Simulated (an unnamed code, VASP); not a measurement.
## Si27C28 (start site: C_i (4-fold void)) in two plane-wave programs

One calculation is typed for both programs; each brings its own data sets. How far apart do they land? Of the first pair: The structure shown is the start of the unnamed-code relaxation below; VASP solves that cell, so the two are compared at the walk's first step.

Method: plane waves, with VASP 6.6.1 beside it; r2SCAN, in the unnamed code.

## Step 1: The structure

The cell holds 55 atoms: 27 Si and 28 C. Cell: a = 9.242 Å, b = 9.242 Å, c = 9.242 Å, α = 60.0°, β = 60.0°, γ = 60.0°. It derives from SiC (SiC (F-43m)). Nearest the centre at fractional (0.250, 0.917, 0.250): C55 at 0.05 Å, Si2 at 1.85 Å, Si17 at 1.87 Å, Si11 at 1.90 Å, Si10 at 1.91 Å, C29 at 2.13 Å, C37 at 2.14 Å, C44 at 2.15 Å. The cell carries charge +1.

## Step 2: unnamed code: relaxation, r2SCAN

The unnamed code runs on its PAW soft_1 files.

The two programs are compared at the cell with which this relaxation starts, whose forces are those of its first step.

input.yaml

```yaml
crystal:
  lattice:
    - [0.0, 6.53488873, 6.53488873]
    - [6.53488873, 0.0, 6.53488873]
    - [6.53488873, 6.53488873, 0.0]
  atoms:
    - { symbol: Si, position: [0.0, 0.0, 0.0] }
    - { symbol: C, position: [0.08333333, 0.08333333, 0.08333333] }
    - { symbol: Si, position: [0.0, 0.0, 0.33333333] }
    - { symbol: C, position: [0.08333333, 0.08333333, 0.41666667] }
    - { symbol: Si, position: [0.0, 0.0, 0.66666667] }
    - { symbol: C, position: [0.08333333, 0.08333333, 0.75] }
    - { symbol: Si, position: [0.0, 0.33333333, 0.0] }
    - { symbol: C, position: [0.08333333, 0.41666667, 0.08333333] }
    - { symbol: Si, position: [0.0, 0.33333333, 0.33333333] }
    - { symbol: C, position: [0.08333333, 0.41666667, 0.41666667] }
    - { symbol: Si, position: [0.0, 0.33333333, 0.66666667] }
    - { symbol: C, position: [0.08333333, 0.41666667, 0.75] }
    - { symbol: Si, position: [0.0, 0.66666667, 0.0] }
    - { symbol: C, position: [0.08333333, 0.75, 0.08333333] }
    - { symbol: Si, position: [0.0, 0.66666667, 0.33333333] }
    - { symbol: C, position: [0.08333333, 0.75, 0.41666667] }
    - { symbol: Si, position: [0.0, 0.66666667, 0.66666667] }
    - { symbol: C, position: [0.08333333, 0.75, 0.75] }
    - { symbol: Si, position: [0.33333333, 0.0, 0.0] }
    - { symbol: C, position: [0.41666667, 0.08333333, 0.08333333] }
    - { symbol: Si, position: [0.33333333, 0.0, 0.33333333] }
    - { symbol: C, position: [0.41666667, 0.08333333, 0.41666667] }
    - { symbol: Si, position: [0.33333333, 0.0, 0.66666667] }
    - { symbol: C, position: [0.41666667, 0.08333333, 0.75] }
    - { symbol: Si, position: [0.33333333, 0.33333333, 0.0] }
    - { symbol: C, position: [0.41666667, 0.41666667, 0.08333333] }
    - { symbol: Si, position: [0.33333333, 0.33333333, 0.33333333] }
    - { symbol: C, position: [0.41666667, 0.41666667, 0.41666667] }
    - { symbol: Si, position: [0.33333333, 0.33333333, 0.66666667] }
    - { symbol: C, position: [0.41666667, 0.41666667, 0.75] }
    - { symbol: Si, position: [0.33333333, 0.66666667, 0.0] }
    - { symbol: C, position: [0.41666667, 0.75, 0.08333333] }
    - { symbol: Si, position: [0.33333333, 0.66666667, 0.33333333] }
    - { symbol: C, position: [0.41666667, 0.75, 0.41666667] }
    - { symbol: Si, position: [0.33333333, 0.66666667, 0.66666667] }
    - { symbol: C, position: [0.41666667, 0.75, 0.75] }
    - { symbol: Si, position: [0.66666667, 0.0, 0.0] }
    - { symbol: C, position: [0.75, 0.08333333, 0.08333333] }
    - { symbol: Si, position: [0.66666667, 0.0, 0.33333333] }
    - { symbol: C, position: [0.75, 0.08333333, 0.41666667] }
    - { symbol: Si, position: [0.66666667, 0.0, 0.66666667] }
    - { symbol: C, position: [0.75, 0.08333333, 0.75] }
    - { symbol: Si, position: [0.66666667, 0.33333333, 0.0] }
    - { symbol: C, position: [0.75, 0.41666667, 0.08333333] }
    - { symbol: Si, position: [0.66666667, 0.33333333, 0.33333333] }
    - { symbol: C, position: [0.75, 0.41666667, 0.41666667] }
    - { symbol: Si, position: [0.66666667, 0.33333333, 0.66666667] }
    - { symbol: C, position: [0.75, 0.41666667, 0.75] }
    - { symbol: Si, position: [0.66666667, 0.66666667, 0.0] }
    - { symbol: C, position: [0.75, 0.75, 0.08333333] }
    - { symbol: Si, position: [0.66666667, 0.66666667, 0.33333333] }
    - { symbol: C, position: [0.75, 0.75, 0.41666667] }
    - { symbol: Si, position: [0.66666667, 0.66666667, 0.66666667] }
    - { symbol: C, position: [0.75, 0.75, 0.75] }
    - { symbol: C, position: [0.25, 0.916667, 0.25] }
  host:
    repeats: [3, 3, 3]
    atoms:
      - { symbol: Si, position: [0.0, 0.0, 0.0] }
      - { symbol: C, position: [0.25, 0.25, 0.25] }
total_charge: 1
basis:
  ecutwfc: 500
  xc_grid: 2
hamiltonian:
  xc: r2scan
  pseudopotentials: { kind: paw, paw: { folder: soft_1 } }
kpoints:
  mp_grid: { grid: [2, 2, 2], shift: [0.5, 0.5, 0.5] }
magnetization:
  spin_polarized: true
  initial_magnetization: 1
  spin_locking: { lock_magnetization: hard }
scf:
  occupations: { method: fixed }
  max_iter: 100
output:
  forces: true
  charged_corrections:
    epsilon: 7.06
    static_epsilon: 10.43
    defect_position: [0.25, 0.916667, 0.25]
relax:
  f_tol: 0.02
  max_steps: 80
  random_displacement: { amplitude: 0.05, seed: 3598 }
checkpoint:
  write: "../qp1_M1.relax.run"
  compress: false
  write_wavefunctions: true
  write_every: 100000
```

On the command line:

```sh
$ dft run input.yaml --threads 4 --pin off --max-ram 7536MiB --backend cpu --events-out ev --progress --plain --runs-dir out
```

Numbers of over 12 decimals in the logs are rounded to 6 here.

The program printed:

```text
Warning: This run holds its total moment fixed (magnetization.spin_locking.lock_magnetization: hard) and mixes its density by anderson or broyden (scf.mixing.algorithm, typed or taken by auto). Slabs with a fixed moment have converged under broyden above another state at the same moment, at the default mixing steps and at smaller ones, and under scf.lower_state_search: standard, light or off a state that such a mixer [...]
Engine: dft, aarch64-unknown-linux-gnu
Pseudopotentials: kind: paw
Pseudopotential: Si, paw, valence charge 4, recommended cutoff 500 eV (meta_gga), soft_1/Si.paw
Pseudopotential: C, paw, valence charge 4, recommended cutoff 500 eV (meta_gga), soft_1/C.paw
Functional definition: r2SCAN
  parameter k0 = 0.174
  parameter k1 = 0.065
  parameter a1 = 4.9479
  exchange = r2scan_x(k0 = k0, k1 = k1, a1 = a1)
  correlation = r2scan_c
Crystal: 55 atoms, lattice volume = 558.142 Å³
Basis set: ecut = 500 eV, 14163 PW (Γ), exchange–correlation on 144×144×144 points (8 copies of the dense FFT grid, shifted against one another)
Bands: 165, of which v1, the nominal top of the filled ones, is band 110 counted from 1 (109 counted from 0)
Symmetry: 1 space group operations
k-points: 4 of 8 (time reversal used)
Non-local potential: Si, projectors of the file, l = 0: 2, l = 1: 2, l = 2: 1
Non-local potential: C, projectors of the file, l = 0: 2, l = 1: 2, l = 2: 1
PAW form: soft (Blöchl's): semilocal exchange-correlation on the pseudo side does not see the compensation charge
PAW frozen core: Si, regenerated for the run's functional (the file was generated under x = pbe(κ = 0.804, μ = 0.219515), c = pbe(β = 0.066725))
PAW frozen core: C, regenerated for the run's functional (the file was generated under x = pbe(κ = 0.804, μ = 0.219515), c = pbe(β = 0.066725))
PAW one-centre angular grid: Si, 302 points (default); XC on 160 Gauss nodes
PAW one-centre angular grid: C, 302 points (default); XC on 219 of its mesh's 2255 points in the sphere
Initial density: superposition of atomic densities (chi_scale 0.1, normalization cell)
Starting moments: Σ|m| = 1 μB on 55 of 55 sites
Initial wavefunctions: pseudopotential atomic-orbital guess
Functional: x = r2scan, c = r2scan; τ floored in thin density (d = 2e-4 eV/Å³)
SCF iter   1: F=—  HF=-24352.712162 eV  |F-HF|=—  |Δ(HF+E_count)|=         —  Δρ=7.29e-2 (↑7.29e-2 ↓7.24e-2)  dr2=1.45e2  dr2_τ=3.75e0  dr2_m=1.46e-1  M=1.000 μB ∫|m|=1.005 μB  β_m=1.20  ethr=3.10e-3  ⟨swp⟩=4.0  Hψ=4608  notcnv=0  defer=424
preconditioner: auto → Resta (q_TF=auto, 2.334 Å⁻¹)  ε∞=3.9  [insulator: Δε(μ)=0.078 eV  Ē_g=13.631 eV  n_scr=112 (ndim 8)  ℏωp=23.3 eV  f_vac=0.000  ε∞_Penn≈3.9]
spin=Collinear: Resta preconditioning applied to the charge; magnetization (m = ρ↑ − ρ↓) channel mixes plain (no charge-response kernel on spin).
SCF iter   2: F=—  HF=-24324.335111 eV  |F-HF|=—  |Δ(HF+E_count)|=    2.84e1  Δρ=4.25e-2 (↑4.25e-2 ↓4.23e-2)  dr2=4.81e1  dr2_τ=1.97e-1  dr2_m=5.34e-3  M=1.000 μB ∫|m|=1.110 μB  β_m=1.20  ethr=3.10e-3  ⟨swp⟩=3.0  Hψ=2303  notcnv=0  defer=424  κ⁻¹=1.0e0(r=1)
SCF iter   3: F=—  HF=-24315.179070 eV  |F-HF|=—  |Δ(HF+E_count)|=    9.16e0  Δρ=1.60e-2 (↑1.58e-2 ↓1.60e-2)  dr2=3.98e0  dr2_τ=1.90e-2  dr2_m=6.47e-3  M=1.000 μB ∫|m|=1.186 μB  β_m=1.20  ethr=3.10e-3  ⟨swp⟩=3.0  Hψ=2084  notcnv=0  defer=421  κ⁻¹=6.3e-2(r=2)
SCF iter   4: F=—  HF=-24315.602473 eV  |F-HF|=—  |Δ(HF+E_count)|=   4.23e-1  Δρ=1.05e-2 (↑1.05e-2 ↓1.05e-2)  dr2=1.39e0  dr2_τ=7.58e-3  dr2_m=7.67e-4  M=1.000 μB ∫|m|=1.149 μB  β_m=1.20  ethr=1.82e-3  ⟨swp⟩=3.0  Hψ=2058  notcnv=0  defer=424  κ⁻¹=3.7e-3(r=3)
SCF iter   5: F=—  HF=-24315.828049 eV  |F-HF|=—  |Δ(HF+E_count)|=   2.26e-1  Δρ=1.71e-3 (↑1.35e-3 ↓1.71e-3)  dr2=3.69e-2  dr2_τ=7.14e-4  dr2_m=2.44e-3  M=1.000 μB ∫|m|=1.116 μB  β_m=1.20  ethr=6.36e-4  ⟨swp⟩=2.6  Hψ=1875  notcnv=0  defer=425  κ⁻¹=1.8e-4(r=4)
SCF iter   6: F=—  HF=-24315.840231 eV  |F-HF|=—  |Δ(HF+E_count)|=   1.22e-2  Δρ=7.38e-4 (↑7.38e-4 ↓7.04e-4)  dr2=8.64e-3  dr2_τ=6.14e-5  dr2_m=1.25e-4  M=1.000 μB ∫|m|=1.131 μB  β_m=1.20  ethr=1.69e-5  ⟨swp⟩=3.0  Hψ=2002  notcnv=0  defer=428  κ⁻¹=6.9e-5(r=5)
SCF iter   7: F=—  HF=-24315.841187 eV  |F-HF|=—  |Δ(HF+E_count)|=   9.56e-4  Δρ=4.88e-4 (↑4.87e-4 ↓4.88e-4)  dr2=2.93e-3  dr2_τ=2.48e-5  dr2_m=1.40e-5  M=1.000 μB ∫|m|=1.130 μB  β_m=1.20  ethr=3.94e-6  ⟨swp⟩=2.0  Hψ=2069  notcnv=0  defer=428  κ⁻¹=1.8e-5(r=6)
[...]
k-point 2 ↑: bands = [... 106 lower, 9.0024, 9.1860, 9.5477, 10.1691, 11.7077, 12.7920, 13.0001, 13.2611, ... 51 higher]
  k-point 3 ↓: bands = [... 106 lower, 9.0233, 9.2385, 9.6746, 11.0149, 11.8619, 12.8007, 13.0301, 13.3809, ... 51 higher]
--- Relaxed structure (14 steps of the walk, 13 accepted, 0 SCFs on fresh bases) ---
  F+E_penalty+E_count = -24320.42228478 eV   max|allowed force component| = 1.877e-2 eV/Å
  atoms:
    - { symbol: Si, position: [0.00180322, -0.00134585, -0.000609676] }
    - { symbol: C, position: [0.084332, 0.082543, 0.082237] }
    - { symbol: Si, position: [0.00344068, -0.011196, 0.329321] }
    - { symbol: C, position: [0.090917, 0.063327, 0.424927] }
    - { symbol: Si, position: [0.000452765, -0.00523677, 0.673671] }
    - { symbol: C, position: [0.084651, 0.081681, 0.750169] }
    - { symbol: Si, position: [-0.000368077, 0.331501, -0.00152387] }
    - { symbol: C, position: [0.085070, 0.414443, 0.080529] }
    - { symbol: Si, position: [0.00298812, 0.330784, 0.327987] }
    - { symbol: C, position: [0.083354, 0.410543, 0.415470] }
    - { symbol: Si, position: [-0.000344191, 0.331479, 0.666165] }
    - { symbol: C, position: [0.083224, 0.414017, 0.749642] }
    - { symbol: Si, position: [-0.00321761, 0.665224, 0.00127162] }
    - { symbol: C, position: [0.080998, 0.748387, 0.083457] }
    - { symbol: Si, position: [-0.00696562, 0.660792, 0.333090] }
    - { symbol: C, position: [0.071384, 0.738466, 0.421619] }
    - { symbol: Si, position: [-0.00441476, 0.662519, 0.668678] }
    - { symbol: C, position: [0.079488, 0.746724, 0.752747] }
    - { symbol: Si, position: [0.333608, 6.44245491404627e-5, 0.00211154] }
    - { symbol: C, position: [0.429295, 0.098913, 0.059545] }
    - { symbol: Si, position: [0.358520, 0.042203, 0.295060] }
    - { symbol: C, position: [0.421936, 0.089211, 0.415706] }
    - { symbol: Si, position: [0.333230, 0.000216874, 0.668251] }
    - { symbol: C, position: [0.417386, 0.083966, 0.749352] }
    - { symbol: Si, position: [0.335404, 0.343977, -0.011185] }
    - { symbol: C, position: [0.416725, 0.419848, 0.080403] }
    - { symbol: Si, position: [0.332851, 0.340422, 0.329837] }
    - { symbol: C, position: [0.416084, 0.418657, 0.414736] }
    - { symbol: Si, position: [0.332756, 0.333833, 0.664714] }
    - { symbol: C, position: [0.417953, 0.420213, 0.743293] }
    - { symbol: Si, position: [0.331516, 0.669130, -0.00100587] }
    - { symbol: C, position: [0.416114, 0.750645, 0.081546] }
    - { symbol: Si, position: [0.321949, 0.669477, 0.328596] }
    - { symbol: C, position: [0.398979, 0.750358, 0.428177] }
    - { symbol: Si, position: [0.327683, 0.665964, 0.674772] }
    - { symbol: C, position: [0.414486, 0.751645, 0.749957] }
    - { symbol: Si, position: [0.675105, 0.00275942, -0.00957711] }
    - { symbol: C, position: [0.752491, 0.083942, 0.080555] }
    - { symbol: Si, position: [0.672693, -0.000348337, 0.329776] }
    - { symbol: C, position: [0.752550, 0.082327, 0.414699] }
    - { symbol: Si, position: [0.667304, -0.000686014, 0.664725] }
    - { symbol: C, position: [0.753842, 0.084212, 0.743596] }
    - { symbol: Si, position: [0.667509, 0.334545, -0.00279305] }
    - { symbol: C, position: [0.750168, 0.416873, 0.081399] }
    - { symbol: Si, position: [0.666458, 0.332643, 0.330353] }
    - { symbol: C, position: [0.750210, 0.415962, 0.413237] }
    - { symbol: Si, position: [0.667820, 0.334098, 0.663236] }
    - { symbol: C, position: [0.749936, 0.416829, 0.747543] }
    - { symbol: Si, position: [0.664479, 0.666479, -0.00149159] }
    - { symbol: C, position: [0.745844, 0.752662, 0.081341] }
    - { symbol: Si, position: [0.662015, 0.669602, 0.329246] }
    - { symbol: C, position: [0.742974, 0.750377, 0.415572] }
    - { symbol: Si, position: [0.664350, 0.666696, 0.666087] }
    - { symbol: C, position: [0.747174, 0.749917, 0.749678] }
    - { symbol: C, position: [0.247515, 0.902440, 0.356757] }
```

Run time: 14 min. Hardware: 4 threads of Arm Neoverse V1, shared host; peak memory 3.3 GiB.

The column dr2 measures how far the density is from self-consistency, as an energy; F and HF (Harris–Foulkes) agree once it is small.

## Step 3: VASP: single point, r2SCAN, start cell, pair 1

The same cell, functional and mesh now go to VASP, with its own data sets.

Lines of VASP's logs that name or quote its potential files are left out.

INCAR

```
SYSTEM = Si27C28
PREC = Accurate
ENCUT = 580
EDIFF = 1E-06
NELM = 200
ISMEAR = 0
SIGMA = 0.01
LREAL = Auto
ALGO = Normal
METAGGA = R2SCAN
LASPH = .TRUE.
NELECT = 219
NBANDS = 152
ISPIN = 2
MAGMOM = -0 0 0 -0 0.01 0 0 0.01 -0 0 0.02 -0 0 0 0 -0 0.01 0 0 0 0 -0 0 0 -0 0.01 0 -0 0.03 -0 0 0.01 0 -0 0.04 0 0.02 0 0 -0 0.02 0.01 -0 0.06 0 -0 0.01 0.01 0 -0 -0 0 0.01 0 0.23
LORBIT = 11
LWAVE = .FALSE.
LCHARG = .FALSE.
ISIF = 2
ISYM = 0
NUPDOWN = 1
GGA_COMPAT = .FALSE.
LMIXTAU = .TRUE.
KPAR = 4
```

POSCAR

```
Si27C28
1.0
    0.0000000000      6.5348887282      6.5348887282
    6.5348887282      0.0000000000      6.5348887282
    6.5348887282      6.5348887282      0.0000000000
Si C
27 28
Direct
    0.9952543951      0.9980631652      0.0055707146
    0.0043311373      0.9954189733      0.3303951436
    0.9967216733      0.0038517106      0.6623307114
    0.0006778233      0.3284606042      0.0056710223
    0.0042152975      0.3295378987      0.3294985714
    0.0035040382      0.3372622843      0.6616849467
    0.0036504830      0.6602397806      0.0012202962
    0.0025578094      0.6709531229      0.3321698487
    0.0036308193      0.6682184168      0.6602334300
    0.3398099176      0.9974336212      0.9969577141
    0.3357332605      0.0045049734      0.3278015264
    0.3367956352      0.0014785256      0.6601861454
    0.3315986071      0.3399406007      0.9976178630
    0.3282141578      0.3334768334      0.3326639657
    0.3286648158      0.3309661557      0.6719722680
    0.3355649333      0.6717092949      0.9972785306
    0.3303006508      0.6685827688      0.3291456197
    0.3313034988      0.6718024870      0.6685210233
    0.6668875602      0.9993724453      0.0055892306
    0.6639601959      0.0053863197      0.3289427088
    0.6708904592      0.9944546110      0.6694578411
    0.6707316960      0.3309970667      0.9949484985
    0.6624017914      0.3395361562      0.3323501119
    0.6615880820      0.3380832623      0.6690818592
    0.6622690424      0.6723099172      0.9975633097
    0.6730663188      0.6658571677      0.3313464988
    0.6729276783      0.6642424501      0.6664952811
    0.0841004373      0.0878510750      0.0841244622
    0.0843315048      0.0802195755      0.4129488829
    0.0786646141      0.0825440987      0.7494711392
    0.0865788269      0.4191338390      0.0840549890
    0.0897740611      0.4159788503      0.4136521083
    0.0800966201      0.4148827337      0.7565277246
    0.0772477575      0.7523879448      0.0872996502
    0.0853932673      0.7452422991      0.4217587498
    0.0864118003      0.7507435404      0.7435498449
    0.4148937515      0.0797634851      0.0897717657
    0.4183400229      0.0867086684      0.4181175248
    0.4203184039      0.0800954724      0.7456315176
    0.4195834258      0.4107220661      0.0870957447
    0.4148208352      0.4119090794      0.4176556195
    0.4227133950      0.4123762641      0.7481144979
    0.4102792888      0.7531619442      0.0838183361
    0.4103778368      0.7507427753      0.4182026066
    0.4133690124      0.7549988539      0.7458912772
    0.7459853875      0.0797221685      0.0875389810
    0.7456951759      0.0892963942      0.4145971129
    0.7525679785      0.0775359797      0.7541762691
    0.7520470821      0.4182022240      0.0767684074
    0.7448938616      0.4215957784      0.4147356769
    0.7459485085      0.4138495103      0.7511319173
    0.7511094992      0.7471550325      0.0890852200
    0.7439793089      0.7500022118      0.4211219371
    0.7450384700      0.7556978711      0.7504022951
    0.2518918942      0.9100631621      0.2527131782
```

KPOINTS

```
Points of the shifted mesh
8
Reciprocal
 0.2500000000  0.2500000000  0.2500000000 1
 0.2500000000  0.2500000000  0.7500000000 1
 0.2500000000  0.7500000000  0.2500000000 1
 0.2500000000  0.7500000000  0.7500000000 1
 0.7500000000  0.2500000000  0.2500000000 1
 0.7500000000  0.2500000000  0.7500000000 1
 0.7500000000  0.7500000000  0.2500000000 1
 0.7500000000  0.7500000000  0.7500000000 1
```

PAW data sets: Si and C (PBE family, release 64).

On the command line:

```sh
$ mpirun -np 8 vasp_std
```

The program printed:

```text
[banner, memory and clock lines left out]
running    8 mpi-ranks, on    1 nodes
[...]
|                                                                             |
|           W    W    AA    RRRRR   N    N  II  N    N   GGGG   !!!           |
|           W    W   A  A   R    R  NN   N  II  NN   N  G    G  !!!           |
|           W    W  A    A  R    R  N N  N  II  N N  N  G       !!!           |
|           W WW W  AAAAAA  RRRRR   N  N N  II  N  N N  G  GGG   !            |
|           WW  WW  A    A  R   R   N   NN  II  N   NN  G    G                |
|           W    W  A    A  R    R  N    N  II  N    N   GGGG   !!!           |
|                                                                             |
|     For optimal performance we recommend to set                             |
|       NCORE = 2 up to number-of-cores-per-socket                            |
|     NCORE specifies how many cores store one orbital (NPAR=cpu/NCORE).      |
|     This setting can greatly improve the performance of VASP for DFT.       |
[...]
DAV:   5    -0.608169701794E+03   -0.38757E-01   -0.38715E-01  5912   0.143E+00BRMIX: very serious problems
 the old and the new charge density differ
 old charge density:   220.00000 new  219.00000
BRMIX: very serious problems
 the old and the new charge density differ
 old charge density:   220.00000 new  219.00000
BRMIX: very serious problems
 the old and the new charge density differ
 old charge density:   220.00000 new  219.00000
BRMIX: very serious problems
 the old and the new charge density differ
 old charge density:   220.00000 new  219.00000
    0.480E+01
DAV:   6    -0.548257523528E+03    0.59912E+02   -0.13850E+02  5504   0.226E+01    0.274E+01
DAV:   7    -0.521140581845E+03    0.27117E+02   -0.10579E+01  5632   0.818E+00    0.111E+01
DAV:   8    -0.525279591142E+03   -0.41390E+01   -0.13381E+01  5696   0.884E+00    0.608E+00
DAV:   9    -0.527217310436E+03   -0.19377E+01   -0.30349E+00  5528   0.498E+00    0.220E+00
[...]
DAV:  19    -0.528655364375E+03   -0.64317E-05   -0.10021E-05  5648   0.822E-03    0.339E-02
DAV:  20    -0.528655369931E+03   -0.55556E-05   -0.33344E-06  4240   0.631E-03    0.283E-02
DAV:  21    -0.528655369298E+03    0.63340E-06   -0.12738E-06  2832   0.348E-03
   1 F= -.52865537E+03 E0= -.52865537E+03  d E =-.156632E-17  mag=     1.0000
```

OUTCAR, selected parts (step 3):

```text
  FREE ENERGIE OF THE ION-ELECTRON SYSTEM (eV)
  ---------------------------------------------------
  free  energy   TOTEN  =      -528.6553692977 eV

  energy  without entropy=     -528.6553692977  energy(sigma->0) =     -528.65536930

 magnetization (x)
# of ion       s       p       d       tot
------------------------------------------
    1        0.000   0.000   0.000   0.001
    2       -0.000   0.006   0.000   0.006
    3        0.001   0.001   0.000   0.002
    4        0.001   0.001   0.000   0.001
    5        0.000   0.001   0.000   0.002
    6        0.000   0.000   0.000   0.001
    7       -0.000  -0.000   0.000  -0.000
    8        0.001   0.003   0.000   0.004
    9        0.003   0.004   0.000   0.007
   10       -0.000   0.007   0.000   0.007
   11       -0.001   0.004   0.000   0.004
   12        0.000   0.000   0.000   0.000
   13        0.002   0.007   0.000   0.009
[...]
--------------------------------------------------
tot          0.087   0.511   0.000   0.598
```

The run ends at a pressure of 0.73 GPa, with forces up to 4.4 eV/Å.

(Part 1 of 2 ends here.)

[Lines on the potential files, build, host, timing and source positions are cut from VASP's logs without a mark.]

[Logs are printed without paths, hosts, clocks, repeated set-up lines and the standing remarks that a program may print on its own settings, such as how far it seeks lower states.]

[Hosts, paths, dates, database ids (printed as entryN), source tags and the programs' standing remarks are cut or masked in the printed files.]

[VASP runs that did not converge can be left out without a line of their own.]
